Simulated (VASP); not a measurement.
```
SrSe
1.0
    0.00000     3.10291     3.10291
    3.10291     0.00000     3.10291
    3.10291     3.10291     0.00000
Sr Se
1 1
Cartesian
  0.00000   0.00000   0.00000
  3.10291   3.10291   3.10291
```

Level of theory: PBEsol GGA, VASP's PBE PAW potentials (set 64) (plane waves; VASP 6.6.1). Run with 520 eV cut-off, 8×8×8 Γ-centred mesh, tetrahedra with Blöchl corrections, potentials Sr_sv Se.

**Question.** Predict the energy per atom (σ→0), band gap (on the k-mesh) with the smallest direct gap where there is one.

**Answer.** 
* **band gap (on the k-mesh)**: 2.03 eV
* **smallest direct gap (on the k-mesh)**: 2.62 eV
* **energy per atom (σ→0)**: -4.917 eV/atom

Only differences to runs with the same potentials and settings are physical.

The compound is SrSe in the rock salt structure. It was relaxed first.
